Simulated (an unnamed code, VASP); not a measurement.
# PtS2: VASP beside the unnamed code, part 2 of 3

Aim: how closely do two programs agree when they are given the same cell, functional and k mesh? The cell is taken from a series of runs on this material, whose earlier steps may have relaxed, scaled, displaced or heated it; both programs get it as it stands.

VASP 6.6.1 and the unnamed code.

So far: The starting structure; the unnamed code: zone-centre phonons, PBEsol, pair 1.

**3. VASP: zone-centre phonons, PBEsol, pair 1**

Level of this step: PBEsol; plane waves and PAW (Pt, S) (VASP).

The same cell, functional and mesh now go to VASP, with its own data sets.

Lines of VASP's logs that name or quote its potential files are left out.

INCAR

```
SYSTEM = PtS2
PREC = Accurate
ENCUT = 500
EDIFF = 1E-08
NELM = 120
ISMEAR = 0
SIGMA = 0.01
LREAL = .FALSE.
ALGO = Normal
GGA = PS
NBANDS = 17
LASPH = .TRUE.
LORBIT = 11
LWAVE = .FALSE.
LCHARG = .FALSE.
ISIF = 2
IBRION = 8
GGA_COMPAT = .FALSE.
EFERMI = MIDGAP
NELMDL = -8
KPAR = 2
```

POSCAR

```
PtS2
1.0
    3.4297732245      0.0000000000      0.0000000000
   -1.7148866123      2.9702707417      0.0000000000
    0.0000000000      0.0000000000     29.5040000000
Pt S
1 2
Direct
    0.0000000000      0.0000000000      0.3389370933
    0.3333333333      0.6666666667      0.3823439415
    0.6666666667      0.3333333333      0.2955302451
```

KPOINTS

```
Automatic mesh
0
Gamma
9 9 1
0 0 0
```

PAW data sets: Pt and S (PBE family, release 64).

Launch:

```console
$ mpirun -np 2 vasp_std
```

Numbers of over 12 decimals in the logs are rounded to 6 here.

The log of the run:

```text
[banner, memory and clock lines left out]
running    2 mpi-ranks, on    1 nodes
 distrk:  each k-point on    1 cores,    2 groups
 distr:  one band on    1 cores,    1 groups

 POSCAR found type information on POSCAR PtS
 POSCAR found :  2 types and       3 ions
|                                                                             |
|               ----> ADVICE to this user running VASP <----                  |
|                                                                             |
|     You enforced a specific xc type in the INCAR file but a different       |
|     [... a line on the potential file left out ...]
|     I HOPE YOU KNOW WHAT YOU ARE DOING!                                     |
|                                                                             |

 LDA part: xc-table for (Slater+PW92), standard interpolation
 POSCAR, INCAR and KPOINTS ok, starting setup
 FFT: planning ... GRIDC
 FFT: planning ... GRID_SOFT
 FFT: planning ... GRID
 WAVECAR not read
 entering main loop
       N       E                     dE             d eps       ncg     rms          rms(c)
DAV:   1     0.178375472312E+03    0.17838E+03   -0.72110E+03   408   0.907E+02
DAV:   2     0.158320157319E+01   -0.17679E+03   -0.16632E+03   664   0.170E+02
DAV:   3    -0.178640861881E+02   -0.19447E+02   -0.19335E+02   528   0.715E+01
DAV:   4    -0.182213227776E+02   -0.35724E+00   -0.35645E+00   572   0.115E+01
DAV:   5    -0.182291529102E+02   -0.78301E-02   -0.78269E-02   571   0.162E+00
DAV:   6    -0.182294398573E+02   -0.28695E-03   -0.28694E-03   622   0.293E-01
DAV:   7    -0.182294497813E+02   -0.99240E-05   -0.99240E-05   589   0.439E-02
DAV:   8    -0.182294502196E+02   -0.43831E-06   -0.43828E-06   636   0.827E-03    0.198E+01
DAV:   9    -0.170828348587E+02    0.11466E+01   -0.67742E+00   482   0.243E+01    0.119E+01
DAV:  10    -0.169661012596E+02    0.11673E+00   -0.19016E+00   468   0.140E+01    0.440E+00
DAV:  11    -0.168741275096E+02    0.91974E-01   -0.17636E-01   483   0.456E+00    0.997E-01
DAV:  12    -0.168707103454E+02    0.34172E-02   -0.39226E-02   526   0.160E+00    0.295E-01
DAV:  13    -0.168709052330E+02   -0.19489E-03   -0.20333E-03   502   0.313E-01    0.372E-01
DAV:  14    -0.168709523858E+02   -0.47153E-04   -0.93861E-04   521   0.291E-01    0.405E-01
[...]
DAV:  32    -0.168709061771E+02   -0.61612E-06   -0.95535E-08   518   0.142E-03    0.273E-03
DAV:  33    -0.168709077100E+02   -0.15329E-05   -0.62239E-08   390   0.953E-04    0.789E-04
DAV:  34    -0.168709087559E+02   -0.10459E-05   -0.26161E-08   411   0.455E-04    0.269E-04
DAV:  35    -0.168709090999E+02   -0.34397E-06   -0.25995E-09   448   0.225E-04    0.151E-04
DAV:  36    -0.168709092734E+02   -0.17350E-06   -0.14483E-09   386   0.161E-04    0.918E-05
DAV:  37    -0.168709093357E+02   -0.62365E-07   -0.22725E-11   449   0.827E-05    0.796E-05
DAV:  38    -0.168709093545E+02   -0.18731E-07    0.14013E-10   437   0.488E-05    0.186E-05
DAV:  39    -0.168709093573E+02   -0.28208E-08    0.19226E-10   448   0.253E-05
   1 F= -.16870909E+02 E0= -.16870909E+02  d E =0.000000E+00
 Linear response reoptimize wavefunctions to high precision
DAV:   1    -0.168709093585E+02   -0.12774E-08    0.21424E-10   428   0.143E-05
DAV:   2    -0.168709093586E+02   -0.90949E-11    0.20771E-10   443   0.583E-06
 Linear response DOF=           4
 Linear response progress:
  Degree of freedom:   1/  4
       N       E                     dE             d eps       ncg     rms          rms(c)
RMM:   1    -0.250183936651E+00   -0.25018E+00   -0.23858E-01  1572   0.338E+00
RMM:   2    -0.241486838139E+00    0.86971E-02   -0.85907E-03  1357   0.564E-01    0.250E-01
RMM:   3    -0.241118733916E+00    0.36810E-03   -0.68440E-04  1327   0.156E-01    0.150E-01
RMM:   4    -0.241722704999E+00   -0.60397E-03   -0.11050E-03  1382   0.181E-01    0.285E-02
RMM:   5    -0.241686441130E+00    0.36264E-04   -0.10162E-04  1384   0.629E-02    0.102E-02
RMM:   6    -0.241716616393E+00   -0.30175E-04   -0.29883E-06  1450   0.121E-02    0.174E-03
RMM:   7    -0.241702621691E+00    0.13995E-04   -0.67416E-07  1493   0.444E-03    0.110E-03
RMM:   8    -0.241690811068E+00    0.11811E-04   -0.26383E-06  1495   0.164E-03    0.148E-04
RMM:   9    -0.241689441272E+00    0.13698E-05   -0.23075E-06  1555   0.507E-04    0.111E-04
RMM:  10    -0.241689864238E+00   -0.42297E-06   -0.17139E-07  1550   0.149E-04    0.607E-05
RMM:  11    -0.241690254761E+00   -0.39052E-06    0.11958E-08  1556   0.725E-05    0.237E-05
RMM:  12    -0.241690567103E+00   -0.31234E-06   -0.15172E-07  1521   0.465E-05    0.345E-06
RMM:  13    -0.241690590662E+00   -0.23559E-07    0.10295E-08  1630   0.153E-05    0.397E-06
RMM:  14    -0.241690562407E+00    0.28255E-07   -0.16553E-08  1509   0.831E-06    0.145E-06
RMM:  15    -0.241690552422E+00    0.99847E-08    0.21527E-09  1517   0.703E-06    0.180E-07
 first order change of Fermi-energy   0.97941E-04
 force on displaced ion       1 direction 1 : -20.365   0.000   0.000
 Linear response progress:
  Degree of freedom:   2/  4
       N       E                     dE             d eps       ncg     rms          rms(c)
RMM:   1    -0.302782203717E+00   -0.30278E+00   -0.25259E-01   784   0.342E+00
RMM:   2    -0.291518952598E+00    0.11263E-01   -0.10407E-02   660   0.647E-01    0.291E-01
RMM:   3    -0.291091088924E+00    0.42786E-03   -0.17212E-03   723   0.214E-01    0.155E-01
RMM:   4    -0.291300543124E+00   -0.20945E-03   -0.64284E-04   715   0.128E-01    0.895E-02
RMM:   5    -0.291524623555E+00   -0.22408E-03   -0.30850E-04   727   0.857E-02    0.232E-02
RMM:   6    -0.291570467268E+00   -0.45844E-04   -0.17844E-05   708   0.254E-02    0.947E-03
RMM:   7    -0.291554316375E+00    0.16151E-04   -0.10600E-05   731   0.171E-02    0.298E-03
RMM:   8    -0.291539742384E+00    0.14574E-04   -0.51226E-07   728   0.479E-03    0.130E-03
RMM:   9    -0.291533750610E+00    0.59918E-05   -0.42634E-08   733   0.127E-03    0.339E-04
RMM:  10    -0.291534873873E+00   -0.11233E-05    0.63429E-08   747   0.341E-04    0.234E-04
RMM:  11    -0.291534467408E+00    0.40646E-06    0.33444E-07   727   0.377E-04    0.103E-04
RMM:  12    -0.291534395272E+00    0.72136E-07    0.81726E-07   769   0.256E-04    0.606E-05
RMM:  13    -0.291534656605E+00   -0.26133E-06    0.32457E-07   779   0.283E-04    0.319E-05
RMM:  14    -0.291534625060E+00    0.31545E-07    0.64308E-07   767   0.626E-05    0.213E-05
RMM:  15    -0.291534517741E+00    0.10732E-06   -0.22990E-07   761   0.644E-05    0.117E-05
RMM:  16    -0.291534558226E+00   -0.40485E-07   -0.29636E-08   774   0.267E-05    0.471E-06
RMM:  17    -0.291534565965E+00   -0.77390E-08   -0.24019E-09   777   0.389E-05    0.459E-06
 first order change of Fermi-energy   0.62370E-03
 force on displaced ion       1 direction 3 :   0.000   0.000 -18.693
 Linear response progress:
  Degree of freedom:   3/  4
       N       E                     dE             d eps       ncg     rms          rms(c)
RMM:   1    -0.976164371236E-01   -0.97616E-01    0.16534E-02  3408   0.205E+00
RMM:   2    -0.958578515426E-01    0.17586E-02   -0.24312E-03  2301   0.326E-01    0.157E-01
RMM:   3    -0.960036357800E-01   -0.14578E-03   -0.36361E-05  2289   0.687E-02    0.859E-02
RMM:   4    -0.961945740405E-01   -0.19094E-03    0.24192E-05  2417   0.400E-02    0.110E-02
RMM:   5    -0.961751897027E-01    0.19384E-04    0.94663E-06  2500   0.873E-03    0.451E-03
RMM:   6    -0.961555970770E-01    0.19593E-04   -0.25794E-06  2509   0.325E-03    0.139E-03
RMM:   7    -0.961627400111E-01   -0.71429E-05   -0.17494E-06  2502   0.116E-03    0.335E-04
RMM:   8    -0.961630265612E-01   -0.28655E-06   -0.17848E-06  2594   0.314E-04    0.117E-04
RMM:   9    -0.961629207397E-01    0.10582E-06   -0.64347E-08  2567   0.948E-05    0.538E-05
RMM:  10    -0.961628077957E-01    0.11294E-06    0.31496E-07  2457   0.884E-05    0.101E-05
RMM:  11    -0.961629144148E-01   -0.10662E-06   -0.23827E-09  2663   0.219E-05    0.635E-06
RMM:  12    -0.961629518811E-01   -0.37466E-07    0.74964E-08  2469   0.125E-05    0.199E-06
RMM:  13    -0.961629599522E-01   -0.80711E-08    0.31344E-08  2547   0.768E-06    0.787E-07
 first order change of Fermi-energy   0.25167E-03
 force on displaced ion       2 direction 1 : -10.515  -0.000   0.001
 Linear response progress:
  Degree of freedom:   4/  4
       N       E                     dE             d eps       ncg     rms          rms(c)
RMM:   1    -0.149101072700E+00   -0.14910E+00   -0.48441E-05   953   0.201E+00
RMM:   2    -0.145820082634E+00    0.32810E-02   -0.28474E-03   675   0.340E-01    0.278E-01
RMM:   3    -0.145604992985E+00    0.21509E-03   -0.33714E-04   726   0.970E-02    0.164E-01
RMM:   4    -0.145613482360E+00   -0.84894E-05   -0.26788E-04   739   0.806E-02    0.588E-02
RMM:   5    -0.145582090556E+00    0.31392E-04   -0.11710E-04   738   0.473E-02    0.149E-02
RMM:   6    -0.145595162917E+00   -0.13072E-04   -0.60353E-06   726   0.131E-02    0.662E-03
RMM:   7    -0.145598972270E+00   -0.38094E-05   -0.33014E-07   737   0.411E-03    0.261E-03
RMM:   8    -0.145602232698E+00   -0.32604E-05   -0.64932E-08   737   0.164E-03    0.782E-04
RMM:   9    -0.145603354412E+00   -0.11217E-05    0.58650E-08   736   0.106E-03    0.399E-04
RMM:  10    -0.145605421169E+00   -0.20668E-05    0.51007E-10   751   0.334E-04    0.202E-04
RMM:  11    -0.145610273884E+00   -0.48527E-05   -0.15927E-07   747   0.604E-04    0.148E-04
RMM:  12    -0.145610671509E+00   -0.39763E-06    0.12807E-06   777   0.189E-04    0.103E-04
RMM:  13    -0.145611632659E+00   -0.96115E-06   -0.54717E-08   771   0.260E-04    0.333E-05
RMM:  14    -0.145611895484E+00   -0.26283E-06   -0.66117E-07   793   0.142E-04    0.336E-05
RMM:  15    -0.145612025587E+00   -0.13010E-06   -0.25166E-07   787   0.789E-05    0.192E-05
RMM:  16    -0.145612049476E+00   -0.23889E-07   -0.21105E-07   795   0.690E-05    0.636E-06
RMM:  17    -0.145612056202E+00   -0.67259E-08   -0.27759E-08   789   0.363E-05    0.449E-06
 first order change of Fermi-energy  -0.46401E+00
 force on displaced ion       2 direction 3 :   0.000   0.000 -11.746
 Linear response finished
```

Hardware: 2 MPI ranks of AMD EPYC 9R45 (Zen 5), shared host.

OUTCAR, selected parts (step 3):

```text
ion  position               nearest neighbor table
   1  0.000  0.000  0.339-   2 2.36   3 2.36   3 2.36   2 2.36   3 2.36   2 2.36
   2  0.333  0.667  0.382-   1 2.36   1 2.36   1 2.36
   3  0.667  0.333  0.296-   1 2.36   1 2.36   1 2.36

  LATTYP: Found a hexagonal cell.
 ALAT       =     3.4297732245
 C/A-ratio  =     8.6023180160

 Subroutine GETGRP returns: Found 12 space group operations
 (whereof  6 operations were pure point group operations)

The static configuration has the point symmetry C_3v.
 The point group associated with its full space group is D_3d.

 Found     12 irreducible k-points:

   k-points           NKPTS =     12   k-points in BZ     NKDIM =     12   number of bands    NBANDS=     17

   dimension x,y,z NGX =    28 NGY =   28 NGZ =  216
   dimension x,y,z NGXF=    56 NGYF=   56 NGZF=  432

   ENCUT  =  500.0 eV  36.75 Ry    6.06 a.u.   6.25  6.25 53.79*2*pi/ulx,y,z

   NELECT =      22.0000    total number of electrons

 k-points in reciprocal lattice and weights: Automatic mesh
   0.00000000  0.00000000  0.00000000       0.012
   0.11111111 -0.00000000  0.00000000       0.074
   0.22222222 -0.00000000  0.00000000       0.074
   0.33333333  0.00000000  0.00000000       0.074
   0.44444444 -0.00000000  0.00000000       0.074
   0.11111111  0.11111111  0.00000000       0.074
   0.22222222  0.11111111  0.00000000       0.148
   0.33333333  0.11111111  0.00000000       0.148
   0.44444444  0.11111111  0.00000000       0.074
   0.22222222  0.22222222  0.00000000       0.074
   0.33333333  0.22222222  0.00000000       0.148
   0.33333333  0.33333333  0.00000000       0.025

 average (electrostatic) potential at core
       1 -78.1240       2 -95.2580       3 -95.2580

  Total        2.2001428      2.2001428     -0.0947043     -0.0000000      0.0000000      0.0000000
  in kB       11.7278689     11.7278689     -0.5048218     -0.0000000      0.0000000      0.0000000
  external PRESSURE =       7.6503053 kB  Pullay stress =       0.0000000 kB

  energy-cutoff  :      500.00
  volume of cell :      300.57
      direct lattice vectors                 reciprocal lattice vectors
     3.429773224  0.000000000  0.000000000     0.291564466  0.168334823  0.000000000
    -1.714886612  2.970270742  0.000000000     0.000000000  0.336669646  0.000000000
     0.000000000  0.000000000 29.504000000     0.000000000  0.000000000  0.033893709

 POSITION                                       TOTAL-FORCE (eV/Angst)
 -----------------------------------------------------------------------------------
      0.00000      0.00000     10.00000         0.000000     -0.000000     -0.000000
     -0.00000      1.98018     11.28068        -0.000000      0.000000     -0.025273
      1.71489      0.99009      8.71932         0.000000     -0.000000      0.025273
 -----------------------------------------------------------------------------------
    total drift:                                0.000000     -0.000000     -0.000018

 Eigenvectors and eigenvalues of the dynamical matrix
 ----------------------------------------------------

   1 f  =   10.386426 THz    65.259836 2PiTHz  346.453864 cm-1    42.954785 meV
             X         Y         Z           dx          dy          dz
      0.000000  0.000000 10.000000     0.000000   -0.000000   -0.000000
     -0.000000  1.980180 11.280676    -0.000000    0.000000   -0.707107
      1.714887  0.990090  8.719324    -0.000000    0.000000    0.707107

   2 f  =   10.156270 THz    63.813728 2PiTHz  338.776708 cm-1    42.002940 meV
             X         Y         Z           dx          dy          dz
      0.000000  0.000000 10.000000     0.163115   -0.469829    0.000000
     -0.000000  1.980180 11.280676    -0.201198    0.579523    0.000000
      1.714887  0.990090  8.719324    -0.201198    0.579523   -0.000000

   3 f  =   10.156270 THz    63.813728 2PiTHz  338.776708 cm-1    42.002940 meV
             X         Y         Z           dx          dy          dz
      0.000000  0.000000 10.000000    -0.469829   -0.163115   -0.000000
     -0.000000  1.980180 11.280676     0.579523    0.201198   -0.000000
      1.714887  0.990090  8.719324     0.579523    0.201198    0.000000

   4 f  =    9.725847 THz    61.109297 2PiTHz  324.419323 cm-1    40.222852 meV
             X         Y         Z           dx          dy          dz
      0.000000  0.000000 10.000000    -0.000000    0.000000    0.497574
     -0.000000  1.980180 11.280676     0.000000   -0.000000   -0.613359
      1.714887  0.990090  8.719324     0.000000   -0.000000   -0.613359

   5 f  =    9.091386 THz    57.122866 2PiTHz  303.256009 cm-1    37.598936 meV
             X         Y         Z           dx          dy          dz
      0.000000  0.000000 10.000000     0.000000    0.000000    0.000000
     -0.000000  1.980180 11.280676    -0.231916    0.667993   -0.000000
      1.714887  0.990090  8.719324     0.231916   -0.667993   -0.000000

   6 f  =    9.091386 THz    57.122866 2PiTHz  303.256009 cm-1    37.598936 meV
             X         Y         Z           dx          dy          dz
      0.000000  0.000000 10.000000    -0.000000    0.000000   -0.000000
     -0.000000  1.980180 11.280676     0.667993    0.231916    0.000000
      1.714887  0.990090  8.719324    -0.667993   -0.231916    0.000000

   7 f/i=    0.000777 THz     0.004883 2PiTHz    0.025922 cm-1     0.003214 meV
             X         Y         Z           dx          dy          dz
      0.000000  0.000000 10.000000    -0.561690   -0.661180    0.000000
     -0.000000  1.980180 11.280676    -0.227685   -0.268015    0.000000
      1.714887  0.990090  8.719324    -0.227685   -0.268015    0.000000

   8 f/i=    0.000777 THz     0.004883 2PiTHz    0.025922 cm-1     0.003214 meV
             X         Y         Z           dx          dy          dz
      0.000000  0.000000 10.000000     0.661180   -0.561690   -0.000000
     -0.000000  1.980180 11.280676     0.268015   -0.227685   -0.000000
      1.714887  0.990090  8.719324     0.268015   -0.227685   -0.000000

   9 f/i=    0.001904 THz     0.011963 2PiTHz    0.063511 cm-1     0.007874 meV
             X         Y         Z           dx          dy          dz
      0.000000  0.000000 10.000000     0.000000   -0.000000    0.867421
     -0.000000  1.980180 11.280676     0.000000   -0.000000    0.351838
      1.714887  0.990090  8.719324     0.000000   -0.000000    0.351838

 ELASTIC MODULI CONTR FROM IONIC RELAXATION (kBar)
 Direction    XX          YY          ZZ          XY          YZ          ZX
 --------------------------------------------------------------------------------
 XX        -232.8867   -106.9163   -205.1555      0.0000    110.4635     -0.0000
 YY        -106.9163   -232.8867   -205.1555      0.0000   -110.4635      0.0000
 ZZ        -205.1555   -205.1555   -247.7245      0.0000      0.0000     -0.0000
 XY           0.0000      0.0000      0.0000    -62.9852      0.0000    104.4406
 YZ         110.4635   -110.4635      0.0000      0.0000   -193.7310      0.0000
 ZX          -0.0000      0.0000     -0.0000    104.4406      0.0000   -173.1807
 --------------------------------------------------------------------------------
```

**4. Differences**

Known differences besides the potentials themselves: fixed occupations in the unnamed code, narrow Gaussian smearing in VASP; the unnamed code cuts the interaction across the vacuum, VASP repeats the sheet without a dipole correction; the data sets hold 30 valence electrons in the unnamed code (on its PAW soft_1 files) and 22 in VASP; the cutoff is 420 eV in the unnamed code and 500 eV in VASP; the unnamed code makes its cores anew for this functional, VASP keeps those of its PBE data sets. Total energies have different zeros and are not compared.

Compared:

| quantity | unnamed code | VASP | difference |
| --- | --- | --- | --- |
| optical mode 1 to 2 (cm⁻¹) | 303.5 | 303.3 | +0.07 % |
| optical mode 3 (cm⁻¹) | 323.5 | 324.4 | -0.29 % |
| optical mode 4 to 5 (cm⁻¹) | 338.5 | 338.8 | -0.08 % |
| optical mode 6 (cm⁻¹) | 346.6 | 346.5 | +0.05 % |

Modes are paired by rising frequency, not by their patterns, so a pair may set unlike modes beside each other; they are those without the splitting of longitudinal modes. Where the cell holds vacuum, a pressure given here is an average over it and none of the material.

**5. The unnamed code: zone-centre phonons, PBEsol, pair 2**

Second derivatives magnify differences that forces hide, and they need a tight electronic threshold.

The cell is taken from a series of runs on this material, whose earlier steps may have relaxed, scaled, displaced or heated it; both programs get it as it stands.

input.yaml

```yaml
crystal:
  lattice:
    - [3.4651317114, 0.0, 0.0]
    - [-1.7325658557, 3.0008920895, 0.0]
    - [0.0, 0.0, 29.504]
  atoms:
    - { symbol: Pt, position: [0.0, 0.0, 0.3389370933] }
    - { symbol: S, position: [0.3333333333, 0.6666666667, 0.3816078025] }
    - { symbol: S, position: [0.6666666667, 0.3333333333, 0.2962663841] }
  periodic: [true, true, false]
kpoints:
  mp_grid: { grid: [9, 9, 1] }
hamiltonian:
  xc: pbesol
  pseudopotentials: { kind: paw, paw: { folder: soft_1 }, xc_functional: pbe }
scf:
  occupations: { method: fixed }
output:
  eigenvalues: true
phonons:
  method: dfpt
```

Launch:

```console
$ dft run input.yaml --threads 4 --pin off --max-ram 16384MiB --backend cpu --events-out ev --progress --plain --runs-dir out
```

The log of the run:

```text
[...]
Crystal: 3 atoms, lattice volume = 306.797 Å³
Basis set: ecut = 420 eV, 5985 PW (Γ), exchange–correlation on 48×48×400 points (8 copies of the dense FFT grid, shifted against one another)
Bands: 19, of which v1, the nominal top of the filled ones, is band 15 counted from 1 (14 counted from 0)
Symmetry: 12 space group operations
[...]
k-point 2: bands = [... 11 lower, -8.3897, -6.7282, -6.5038, -6.4414, -4.4889, -3.4118, 0.1453, 0.3515]
  k-point 24: bands = [... 11 lower, -8.3615, -8.0191, -7.4659, -6.4317, -4.4804, -3.5667, 0.5832, 1.1428]
[...]
ASR residual: 9.096e-5 → 0.000e0 eV/Å²; symmetrization residual: 1.358e-5 eV/Å²
[...]
ASR residual per site (eV/Å²): 9.10e-5 1.65e-5 1.66e-5
  Γ frequencies (cm⁻¹): 0.00 0.00 0.00 302.79 302.79 324.76 333.22 333.22 343.26
[...]
[key lines of the parts left out:]
SCF converged after 11 iterations
Free energy (F): -14156.350401 eV
Fermi energy:    -6.344208 eV
```

Run time: 28 s. Hardware: 4 threads of Arm Neoverse V2, shared host; peak memory 0.93 GiB.

(Continued in part 3 of 3.)

[Lines on the potential files, build, host, timing and source positions are cut from VASP's logs without a mark.]

[Logs are printed without paths, hosts, clocks, repeated set-up lines and the standing remarks that a program may print on its own settings, such as how far it seeks lower states.]

[Hosts, paths, dates, database ids (printed as entryN), source tags and the programs' standing remarks are cut or masked in the printed files.]

[VASP runs that did not converge can be left out without a line of their own.]
